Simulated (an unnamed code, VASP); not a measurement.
# HfGe2As4 (HfGe2As4 monolayer) in two plane-wave programs

Aim: how closely do two programs agree when they are given the same cell, functional and k mesh? The cell is taken from a series of runs on this material, whose earlier steps may have relaxed, scaled, displaced or heated it; both programs get it as it stands.

Program: the unnamed code. Level of theory: plane waves, with VASP 6.6.1 beside it; PBE with D3(BJ). Results are calculated unless marked as measured.

### 1. The starting structure

The cell holds 7 atoms: 4 As, 2 Ge and 1 Hf. Cell: a = 3.817 Å, b = 3.817 Å, c = 28.160 Å, α = 90.0°, β = 90.0°, γ = 120.0°. Vacuum lies along c.

Structure file:

```xyz
7
Lattice="3.8171 0.0000 0.0000 -1.9086 3.3057 0.0000 0.0000 0.0000 28.1599" Properties=species:S:1:pos:R:3
As    0.0000    0.0000    9.0000
As    0.0000    2.2038   12.5499
As    0.0000    2.2038   15.6100
As    0.0000    0.0000   19.1599
Ge    0.0000    2.2038   10.1257
Ge    0.0000    2.2038   18.0342
Hf    0.0000    0.0000   14.0799
```

### 2. VASP: single point, PBE with D3(BJ)

A single point takes one fixed geometry, so differences don't come from the geometry; what else differs is listed under the comparison.

Lines of VASP's logs that name or quote its potential files are left out.

The input, INCAR:

```
SYSTEM = HfGe2As4
PREC = Accurate
ENCUT = 410
EDIFF = 1E-06
NELM = 120
ISMEAR = -1
SIGMA = 0.02585
LREAL = .FALSE.
ALGO = Normal
GGA = PE
IVDW = 12
NBANDS = 36
LASPH = .TRUE.
LORBIT = 11
LWAVE = .FALSE.
LCHARG = .FALSE.
ISIF = 2
LDIPOL = .TRUE.
IDIPOL = 3
DIPOL = 0.5 0.5 0.5
LVHAR = .TRUE.
GGA_COMPAT = .FALSE.
NELMDL = -8
KPAR = 2
```

The input, POSCAR:

```
HfGe2As4
1.0
    3.8171466247      0.0000000000      0.0000000000
   -1.9085733124      3.3057459470      0.0000000000
    0.0000000000      0.0000000000     28.1598926027
As Ge Hf
4 2 1
Direct
    0.0000000000      0.0000000000      0.3196034916
    0.3333333333      0.6666666667      0.4456646390
    0.3333333333      0.6666666667      0.5543353610
    0.0000000000      0.0000000000      0.6803965084
    0.3333333333      0.6666666667      0.3595798506
    0.3333333333      0.6666666667      0.6404201494
    0.0000000000      0.0000000000      0.5000000000
```

The input, KPOINTS:

```
Automatic mesh
0
Gamma
12 12 1
0 0 0
```

PAW data sets: As, Ge_d and Hf_pv (PBE family, release 64).

On the command line:

```bash
mpirun -np 2 vasp_std
```

Numbers of over 12 decimals in the logs are rounded to 6 here.

The program printed:

```text
[banner, memory and clock lines left out]
running    2 mpi-ranks, on    1 nodes
 distrk:  each k-point on    1 cores,    2 groups
 distr:  one band on    1 cores,    1 groups

 POSCAR found type information on POSCAR AsGeHf
 POSCAR found :  3 types and       7 ions
 LDA part: xc-table for (Slater+PW92), standard interpolation
 POSCAR, INCAR and KPOINTS ok, starting setup
 FFT: planning ... GRIDC
 FFT: planning ... GRID_SOFT
 FFT: planning ... GRID
 WAVECAR not read
 entering main loop
       N       E                     dE             d eps       ncg     rms          rms(c)
DAV:   1     0.439464914004E+03    0.43946E+03   -0.24496E+04  1692   0.167E+03
DAV:   2     0.220554519809E+02   -0.41741E+03   -0.40827E+03  1596   0.421E+02
DAV:   3    -0.378353036397E+02   -0.59891E+02   -0.58862E+02  1916   0.142E+02
DAV:   4    -0.403803288411E+02   -0.25450E+01   -0.25351E+01  1692   0.346E+01
DAV:   5    -0.404805104931E+02   -0.10018E+00   -0.10011E+00  2120   0.616E+00
DAV:   6    -0.404823881319E+02   -0.18776E-02   -0.18770E-02  2104   0.708E-01
DAV:   7    -0.404824423707E+02   -0.54239E-04   -0.54229E-04  2136   0.102E-01
DAV:   8    -0.404824435908E+02   -0.12201E-05   -0.12199E-05  2024   0.159E-02    0.466E+01
DAV:   9    -0.391374069928E+02    0.13450E+01   -0.35645E+00  1564   0.751E+00    0.307E+01
DAV:  10    -0.391309286007E+02    0.64784E-02   -0.25014E+00  1724   0.665E+00    0.284E+00
DAV:  11    -0.390359237316E+02    0.95005E-01   -0.80557E-01  1640   0.444E+00    0.141E+00
DAV:  12    -0.390398368586E+02   -0.39131E-02   -0.72603E-02  1680   0.103E+00    0.461E-01
DAV:  13    -0.390396702554E+02    0.16660E-03   -0.78495E-03  1740   0.477E-01    0.450E-01
DAV:  14    -0.390392067603E+02    0.46350E-03   -0.25114E-03  1700   0.213E-01    0.791E-02
[...]
DAV:  19    -0.390394349537E+02   -0.84995E-04   -0.77951E-06  1268   0.775E-03    0.340E-03
DAV:  20    -0.390395070793E+02   -0.72126E-04   -0.82788E-06  1260   0.633E-03    0.380E-03
DAV:  21    -0.390395144546E+02   -0.73753E-05   -0.35375E-07  1208   0.234E-03    0.277E-03
DAV:  22    -0.390395242616E+02   -0.98069E-05   -0.50226E-07  1112   0.207E-03    0.597E-04
DAV:  23    -0.390395270953E+02   -0.28338E-05   -0.75551E-08  1024   0.133E-03    0.116E-03
DAV:  24    -0.390395287014E+02   -0.16061E-05   -0.82043E-08  1044   0.843E-04    0.566E-04
DAV:  25    -0.390395299004E+02   -0.11990E-05   -0.82181E-08  1048   0.706E-04    0.160E-04
DAV:  26    -0.390395305477E+02   -0.64729E-06   -0.78500E-09   900   0.406E-04
   1 F= -.41194751E+02 E0= -.41193598E+02  d E =-.230540E-02
```

OUTCAR, selected parts (step 2):

```text
ion  position               nearest neighbor table
   1  0.000  0.000  0.320-   5 2.47   5 2.47   5 2.47
   2  0.333  0.667  0.446-   5 2.42   7 2.68   7 2.68   7 2.68
   3  0.333  0.667  0.554-   6 2.42   7 2.68   7 2.68   7 2.68
   4  0.000  0.000  0.680-   6 2.47   6 2.47   6 2.47
   5  0.333  0.667  0.360-   2 2.42   1 2.47   1 2.47   1 2.47
   6  0.333  0.667  0.640-   3 2.42   4 2.47   4 2.47   4 2.47
   7  0.000  0.000  0.500-   2 2.68   3 2.68   2 2.68   3 2.68   2 2.68   3 2.68

  LATTYP: Found a hexagonal cell.
 ALAT       =     3.8171466247
 C/A-ratio  =     7.3772100921

 Subroutine GETGRP returns: Found 12 space group operations
 (whereof 12 operations were pure point group operations)

The static configuration has the point symmetry D_3h.

 Found     19 irreducible k-points:

   k-points           NKPTS =     19   k-points in BZ     NKDIM =     19   number of bands    NBANDS=     36

   dimension x,y,z NGX =    28 NGY =   28 NGZ =  192
   dimension x,y,z NGXF=    56 NGYF=   56 NGZF=  384

   ENCUT  =  410.0 eV  30.13 Ry    5.49 a.u.   6.30  6.30 46.49*2*pi/ulx,y,z

   NELECT =      58.0000    total number of electrons

 k-points in reciprocal lattice and weights: Automatic mesh
   0.00000000  0.00000000  0.00000000       0.007
   0.08333333 -0.00000000  0.00000000       0.042
   0.16666667  0.00000000  0.00000000       0.042
   0.25000000 -0.00000000  0.00000000       0.042
   0.33333333 -0.00000000  0.00000000       0.042
   0.41666667  0.00000000  0.00000000       0.042
   0.50000000 -0.00000000  0.00000000       0.021
   0.08333333  0.08333333  0.00000000       0.042
   0.16666667  0.08333333  0.00000000       0.083
[...]
0.33333333  0.25000000  0.00000000       0.083
   0.33333333  0.33333333  0.00000000       0.014

 dipolmoment           0.000000      0.000000      0.000000 electrons x Angstroem

 average (electrostatic) potential at core
       1 -55.3058       2 -54.5449       3 -54.5449       4 -55.3058       5 -80.1904
       6 -80.1904       7 -43.2839

 E-fermi :  -0.8493

 k-point     1 :       0.0000    0.0000    0.0000
  band No.  band energies     occupation
    ...
     23      -1.6320      2.00000
     24      -1.6320      2.00000
     25      -1.5169      2.00000
     26      -1.4581      2.00000
     27      -1.4581      2.00000
     28      -0.7612      0.06413
     29      -0.7612      0.06413
     30      -0.2129      0.00000
     31       0.2798      0.00000
     32       0.8850      0.00000
    ...

 k-point     2 :       0.0833   -0.0000    0.0000
  band No.  band energies     occupation
    ...
     25      -1.7987      2.00000
     26      -1.5954      2.00000
     27      -1.5607      2.00000
     28      -0.9616      1.97442
     29      -0.8886      1.64068
     30       0.0780      0.00000
     31       0.9385      0.00000
     32       1.1715      0.00000
     33       2.1639      0.00000
     34       2.1707      0.00000
    ...

 k-point     3 :       0.1667    0.0000    0.0000
  band No.  band energies     occupation
    ...
     25      -2.1805      2.00000
     26      -1.7731      2.00000
     27      -1.7123      2.00000
     28      -1.4013      2.00000
     29      -1.1935      2.00000
     30       0.0297      0.00000
     31       1.1889      0.00000
     32       1.1938      0.00000
     33       2.1858      0.00000
     34       2.5240      0.00000
    ...

 Edisp (eV)   -2.15522

  Total      -0.06468    -0.06468    -0.07443     0.00000     0.00000     0.00000
  in kB      -0.29165    -0.29165    -0.33558     0.00000     0.00000     0.00000
  external pressure =       -0.31 kB  Pullay stress =        0.00 kB

  energy-cutoff  :      410.00
  volume of cell :      355.34
      direct lattice vectors                 reciprocal lattice vectors
     3.817146625  0.000000000  0.000000000     0.261975789  0.151251792  0.000000000
    -1.908573312  3.305745947  0.000000000     0.000000000  0.302503585  0.000000000
     0.000000000  0.000000000 28.159892603     0.000000000  0.000000000  0.035511499

 POSITION                                       TOTAL-FORCE (eV/Angst)
 -----------------------------------------------------------------------------------
      0.00000      0.00000      9.00000         0.000000     -0.000000     -0.028342
     -0.00000      2.20383     12.54987        -0.000000     -0.000000      0.036709
     -0.00000      2.20383     15.61002         0.000000      0.000000     -0.036709
      0.00000      0.00000     19.15989        -0.000000     -0.000000      0.028342
     -0.00000      2.20383     10.12573         0.000000     -0.000000      0.013065
     -0.00000      2.20383     18.03416        -0.000000      0.000000     -0.013065
      0.00000      0.00000     14.07995        -0.000000     -0.000000     -0.000000
 -----------------------------------------------------------------------------------
    total drift:                                0.000000     -0.000000     -0.000000

  FREE ENERGIE OF THE ION-ELECTRON SYSTEM (eV)
  ---------------------------------------------------
  free  energy   TOTEN  =       -41.1947505392 eV

  energy  without entropy=      -41.1924451345  energy(sigma->0) =      -41.19359784

 vacuum level on the upper side and lower side of the slab         4.140         4.140

 total charge
# of ion       s       p       d       tot
------------------------------------------
    1        1.275   1.441   0.033   2.749
    2        1.212   1.625   0.034   2.872
    3        1.212   1.625   0.034   2.872
    4        1.275   1.441   0.033   2.749
    5        1.130   1.159  10.048  12.337
    6        1.130   1.159  10.048  12.337
    7        0.311   6.444   1.555   8.310
--------------------------------------------------
tot          7.545  14.895  21.787  44.226

[... 3 further parts left out ...]
```

### 3. The unnamed code: single point, PBE with D3(BJ)

The unnamed code runs on its PAW soft_1 files.

The same cell, functional, mesh and smearing now go to the unnamed code, which takes its cutoff from its data sets.

The input, input.yaml:

```yaml
crystal:
  lattice:
    - [3.8171466247, 0.0, 0.0]
    - [-1.9085733124, 3.305745947, 0.0]
    - [0.0, 0.0, 28.1598926027]
  atoms:
    - { symbol: As, position: [0.0, 0.0, 0.3196034916] }
    - { symbol: Ge, position: [0.3333333333, 0.6666666667, 0.3595798506] }
    - { symbol: As, position: [0.3333333333, 0.6666666667, 0.445664639] }
    - { symbol: Hf, position: [0.0, 0.0, 0.5] }
    - { symbol: As, position: [0.3333333333, 0.6666666667, 0.554335361] }
    - { symbol: Ge, position: [0.3333333333, 0.6666666667, 0.6404201494] }
    - { symbol: As, position: [0.0, 0.0, 0.6803965084] }
kpoints:
  mp_grid: { grid: [12, 12, 1] }
  band_path:
    path: [[0, 0, 0], [0.5, 0, 0], [0.33333333, 0.33333333, 0], [0, 0, 0]]
    npoints: 16
hamiltonian:
  xc: pbe
  dispersion: d3bj
  pseudopotentials: { kind: paw, paw: { folder: soft_1 } }
scf:
  occupations: { method: fermi_dirac, width: 0.02585 }
  convergence: { dr2_threshold: 1.0e-10 }
efield:
  axis: 3
  dipole_correction: true
  ramp_position: 0.97
  ramp_width: 0.06
  amplitude: 0
output:
  dos: { projected: true, e_range: [-6, 5] }
  write_potential: true
  write_density: true
  volumetric_format: npy
  elf: true
```

On the command line:

```bash
dft run input.yaml --threads 4 --pin off --max-ram 6144MiB --backend cpu --events-out ev --progress --plain --runs-dir out
```

The program printed:

```text
Engine: dft, aarch64-unknown-linux-gnu
Pseudopotentials: kind: paw
Pseudopotential: As, paw, valence charge 15, recommended cutoff 420 eV (normal), soft_1/As.paw
Pseudopotential: Ge, paw, valence charge 14, recommended cutoff 420 eV (normal), soft_1/Ge.paw
Pseudopotential: Hf, paw, valence charge 26, recommended cutoff 420 eV (normal), soft_1/Hf.paw
Functional definition: PBE
  parameter kappa = 0.804
  parameter beta = 0.066725
  exchange = pbe_x(kappa = kappa, mu = beta*pi^2/3)
  correlation = pbe_c(beta = beta)
Crystal: 7 atoms, lattice volume = 355.336 Å³
Basis set: ecut = 420 eV, 6935 PW (Γ)
Bands: 69, of which v1, the nominal top of the filled ones, is band 57 counted from 1 (56 counted from 0)
Symmetry: 6 space group operations
k-points: 19 of 144 (time reversal used)
Non-local potential: As, projectors of the file, l = 0: 2, l = 1: 2, l = 2: 3, l = 3: 1
Non-local potential: Ge, projectors of the file, l = 0: 2, l = 1: 2, l = 2: 3, l = 3: 1
Non-local potential: Hf, projectors of the file, l = 0: 3, l = 1: 2, l = 2: 2, l = 3: 3
PAW form: soft (Blöchl's): semilocal exchange-correlation on the pseudo side does not see the compensation charge
PAW one-centre angular grid: As, 590 points (default); XC on 64 Gauss nodes
PAW one-centre angular grid: Ge, 590 points (default); XC on 64 Gauss nodes
PAW one-centre angular grid: Hf, 590 points (default); XC on 64 Gauss nodes
Initial density: superposition of atomic densities (neutral atoms: chi_scale 0, normalization atom)
Initial wavefunctions: pseudopotential atomic-orbital guess
Functional: x = pbe(κ = 0.804, μ = 0.219515), c = pbe(β = 0.066725)
SCF iter   1: F=—  HF=-43741.017368 eV  |F-HF|=—  |Δ(HF+E_count)|=         —  Δρ=2.51e-2  dr2=3.72e0  ethr=3.10e-3  p=-0.000 e·Å  D=-4.70e-15 V/Å  ΔV_dip=0.00 eV  dr2_dipole=2.68e-7  V_vac-E_F(+/−)=6.39/6.39 eV  ⟨swp⟩=6.6  Hψ=5029  notcnv=0  defer=15
efield: sawtooth ramp at fractional position 0.9700 (set: `efield.ramp_position`, or a place that a band, a saddle search or an elastic batch's reference lends), width 0.0600; the density the first Hamiltonian is built on has a dipole p = -0.000 e·Å; the dipole correction subtracts the counter field D = -4.70e-15 V/Å, which shifts the + side's vacuum level by +0.00 eV against the − side's; the planar-averaged density in the ramp window peaks in size at 2.7e-6 e/Å³
preconditioner: auto → LDOS  [metal: Δε(μ)=0.038 eV  Ē_g=10.666 eV  σ=0.026 eV  W_gap=0.32  n_scr=86 (ndim 8)  ℏωp=13.4 eV  f_vac=0.525  D(μ)=0.68/eV (n_scr^D=4)  β→1.0]
SCF iter   2: F=—  HF=-43741.459562 eV  |F-HF|=—  |Δ(HF+E_count)|=   4.42e-1  Δρ=1.91e-2  dr2=7.02e0  ethr=3.10e-3  p=-0.000 e·Å  D=-1.28e-4 V/Å  ΔV_dip=0.00 eV  dr2_dipole=8.01e-6  V_vac-E_F(+/−)=3.25/3.25 eV  ⟨swp⟩=3.7  Hψ=2499  notcnv=0  defer=93
SCF iter   3: F=—  HF=-43740.325706 eV  |F-HF|=—  |Δ(HF+E_count)|=    1.13e0  Δρ=3.74e-3  dr2=1.14e-1  ethr=3.10e-3  p=-0.000 e·Å  D=-1.89e-5 V/Å  ΔV_dip=0.00 eV  dr2_dipole=1.78e-7  V_vac-E_F(+/−)=5.25/5.25 eV  ⟨swp⟩=3.1  Hψ=2432  notcnv=0  defer=70
SCF iter   4: F=—  HF=-43740.323694 eV  |F-HF|=—  |Δ(HF+E_count)|=   2.01e-3  Δρ=2.15e-3  dr2=7.38e-2  ethr=1.00e-4  p=0.000 e·Å  D=4.28e-5 V/Å  ΔV_dip=-0.00 eV  dr2_dipole=6.00e-7  V_vac-E_F(+/−)=4.91/4.91 eV  ⟨swp⟩=3.1  Hψ=2684  notcnv=0  defer=87
SCF iter   5: F=—  HF=-43740.307304 eV  |F-HF|=—  |Δ(HF+E_count)|=   1.64e-2  Δρ=4.35e-4  dr2=6.88e-4  ethr=6.47e-5  p=-0.000 e·Å  D=-9.29e-6 V/Å  ΔV_dip=0.00 eV  dr2_dipole=5.48e-9  V_vac-E_F(+/−)=5.00/5.00 eV  ⟨swp⟩=3.0  Hψ=1922  notcnv=0  defer=87
SCF iter   6: F=—  HF=-43740.307535 eV  |F-HF|=—  |Δ(HF+E_count)|=   2.31e-4  Δρ=2.11e-4  dr2=3.52e-4  ethr=6.03e-7  p=0.000 e·Å  D=6.42e-6 V/Å  ΔV_dip=-0.00 eV  dr2_dipole=3.51e-9  V_vac-E_F(+/−)=4.97/4.97 eV  ⟨swp⟩=2.5  Hψ=2356  notcnv=0  defer=87
SCF iter   7: F=—  HF=-43740.307532 eV  |F-HF|=—  |Δ(HF+E_count)|=   3.10e-6  Δρ=8.48e-5  dr2=1.74e-5  ethr=3.08e-7  p=-0.000 e·Å  D=-1.85e-6 V/Å  ΔV_dip=0.00 eV  dr2_dipole=2.68e-10  V_vac-E_F(+/−)=4.98/4.98 eV  ⟨swp⟩=2.0  Hψ=1875  notcnv=0  defer=87
SCF iter   8: F=—  HF=-43740.307556 eV  |F-HF|=—  |Δ(HF+E_count)|=   2.36e-5  Δρ=2.39e-5  dr2=2.18e-6  ethr=1.52e-8  p=0.000 e·Å  D=5.16e-6 V/Å  ΔV_dip=-0.00 eV  dr2_dipole=2.06e-9  V_vac-E_F(+/−)=4.98/4.98 eV  ⟨swp⟩=2.0  Hψ=2101  notcnv=0  defer=87
SCF iter   9: F=—  HF=-43740.307649 eV  |F-HF|=—  |Δ(HF+E_count)|=   9.32e-5  Δρ=6.65e-6  dr2=1.76e-7  ethr=1.91e-9  p=-0.000 e·Å  D=-6.43e-6 V/Å  ΔV_dip=0.00 eV  dr2_dipole=3.29e-9  V_vac-E_F(+/−)=4.98/4.98 eV  ⟨swp⟩=2.0  Hψ=2373  notcnv=0  defer=87
SCF iter  10: F=—  HF=-43740.307649 eV  |F-HF|=—  |Δ(HF+E_count)|=   1.46e-7  Δρ=2.65e-6  dr2=6.94e-8  ethr=1.54e-10  p=0.000 e·Å  D=1.18e-5 V/Å  ΔV_dip=-0.00 eV  dr2_dipole=1.14e-8  V_vac-E_F(+/−)=4.98/4.98 eV  ⟨swp⟩=2.0  Hψ=2308  notcnv=0  defer=87
SCF iter  11: F=—  HF=-43740.307649 eV  |F-HF|=—  |Δ(HF+E_count)|=  3.64e-11  Δρ=1.04e-6  dr2=1.51e-8  ethr=6.08e-11  p=-0.000 e·Å  D=-6.58e-6 V/Å  ΔV_dip=0.00 eV  dr2_dipole=3.55e-9  V_vac-E_F(+/−)=4.98/4.98 eV  ⟨swp⟩=2.0  Hψ=1817  notcnv=0  defer=87
SCF iter  12: F=—  HF=-43740.307649 eV  |F-HF|=—  |Δ(HF+E_count)|=   1.31e-9  Δρ=4.30e-7  dr2=7.92e-10  ethr=1.32e-11  p=0.000 e·Å  D=8.45e-7 V/Å  ΔV_dip=-0.00 eV  dr2_dipole=6.19e-11  V_vac-E_F(+/−)=4.98/4.98 eV  ⟨swp⟩=2.0  Hψ=1645  notcnv=0  defer=87
SCF iter  13: F=-43740.307649 eV  HF=-43740.307649 eV  |F-HF|=1.89e-10  |Δ(HF+E_count)|=  4.95e-10  Δρ=2.03e-7  dr2=8.94e-11  ethr=1.00e-12  p=0.000 e·Å  D=4.31e-8 V/Å  ΔV_dip=-0.00 eV  dr2_dipole=2.81e-13  V_vac-E_F(+/−)=4.98/4.98 eV  ⟨swp⟩=11.2  Hψ=5766  notcnv=0
SCF 1 converged in 13 iterations: F = -43740.307649 eV  dr2 = 8.94e-11
  greatest PAW one-centre occupation: 0.999 electrons in one spin orbital (limit 2), on the As atom at site 0 (counted from 0), in its partial waves of l = 2
NSCF: frozen V_eff on 49 k-points
efield: sawtooth ramp at fractional position 0.9700 (kept from the solve that this one continues, or follows in the run), width 0.0600; the density the first Hamiltonian is built on has a dipole p = 0.000 e·Å; the dipole correction subtracts the counter field D = 4.31e-8 V/Å, which shifts the + side's vacuum level by -0.00 eV against the − side's; the planar-averaged density in the ramp window peaks in size at 2.7e-6 e/Å³
WARN: The output density's exchange-correlation potential varies sharply where the density is thin. Do not read a vacuum level from v_tot or v_xc, or from such a field of the output density. On a cell that repeats whose density bears no net charge and no dipole along the vacuum's axis use v_es (v_loc + v_h of the components); under efield.dipole_correction with no amplitude use v_es + v_field, which holds any externa [...]
SCF converged after 13 iterations
Free energy (F): -43740.307649 eV
Harris-Foulkes:  -43740.307649 eV  (|F-HF|=1.89e-10)
Internal energy: -43740.305326 eV  (E = F + TS)
E sigma→0 (E₀):  -43740.306488 eV
Entropy (-TS):   -0.002323 eV (-0.332 meV/atom)
Fermi energy:    1.592113 eV
Dipole field:    D = -0.000000 V/Å  (p = -0.000001 e·Å, saw-weighted, corrected)
Work function:   Φ+ = 4.9831 eV   Φ− = 4.9831 eV
Levels:          The Fermi level and band energies are counted from a zero that moves with the ramp; work functions are not
--- Per-component energies (eV) ---
  E_band       = -2346.354409
  E_kinetic    = 981.662067
  E_local      = -170289.657911  (includes V_loc(G=0)·N_el)
  E_nonlocal   = -1077.671182
  E_hartree    = 84904.046602
  E_xc         = -690.208746
  E_vxc        = -678.287302  (∫ρ·V_xc dr)
  E_paw        = -19777.551229  (= ΣΔE_a)
  E_vpaw       = -1090.494130  (= ΣTr[D̂ρ^β])
  E_aug_tail   = 0.000049  (compensation charges beyond the density's cutoff)
  E_efield     = 0.000000  (sawtooth field / dipole correction)
  E_vefield    = 0.000000  (∫n·V_field dr)
  E_ewald      = 62211.230542
  E_disp       = -2.155518  (pairwise vdW)
  E_smearing   = -0.002323  (= −TS)
  E_closure    = -0.000000  (closes the sum)
  Σ components = -43740.307649   (vs F -43740.307649, Δ=0.00e0)
--- Band table (eV; the first three rows and the last of 19) ---
  k-point 0: bands = [... 53 lower, 0.9888, 0.9888, 1.6811, 1.6811, 2.2353, 2.7316, 3.3300, 4.7134, ... 8 higher]
  k-point 1: bands = [... 53 lower, 0.8509, 0.8767, 1.4801, 1.5534, 2.5207, 3.3879, 3.6193, 4.6082, ... 8 higher]
  k-point 2: bands = [... 53 lower, 0.6685, 0.7258, 1.0386, 1.2475, 2.4701, 3.6365, 3.6417, 4.6261, ... 8 higher]
  k-point 18: bands = [... 53 lower, -0.9357, -0.6375, 0.1190, 0.9695, 2.9715, 3.0427, 3.9049, 4.2119, ... 8 higher]
```

It took 40 s on 4 threads of Arm Neoverse V1, shared host; peak memory 1.3 GiB.

### 4. Side by side

Known differences besides the potentials themselves: the data sets hold 114 valence electrons in the unnamed code (on its PAW soft_1 files) and 58 in VASP; the cutoff is 420 eV in the unnamed code and 410 eV in VASP. Total energies have different zeros and are not compared.

Both answers:

```
                                   quantity  unnamed  VASP  difference
 work function, lower of the two faces (eV)    4.98  4.99       -0.01
work function, higher of the two faces (eV)    4.98  4.99       -0.01
```

Where the cell holds vacuum, a pressure given here is an average over it and none of the material.

### 5. Summary of results

| Quantity | Value |
| --- | --- |
| difference in work function, lower of the two faces (single point, PBE with D3(BJ)) | -0.0062 eV |

The difference in work function, lower of the two faces is -0.0062 eV (single point, PBE with D3(BJ)). The data sets hold unlike numbers of valence electrons (114 in the unnamed code and 58 in VASP), so part of the differences may come from the potentials. Such differences can come from data sets, numerical settings and the points named under the comparisons, not from the functional's error against experiment.

[Lines on the potential files, build, host, timing and source positions are cut from VASP's logs without a mark.]

[Logs are printed without paths, hosts, clocks, repeated set-up lines and the standing remarks that a program may print on its own settings, such as how far it seeks lower states.]

[Hosts, paths, dates, database ids (printed as entryN), source tags and the programs' standing remarks are cut or masked in the printed files.]

[VASP runs that did not converge can be left out without a line of their own.]
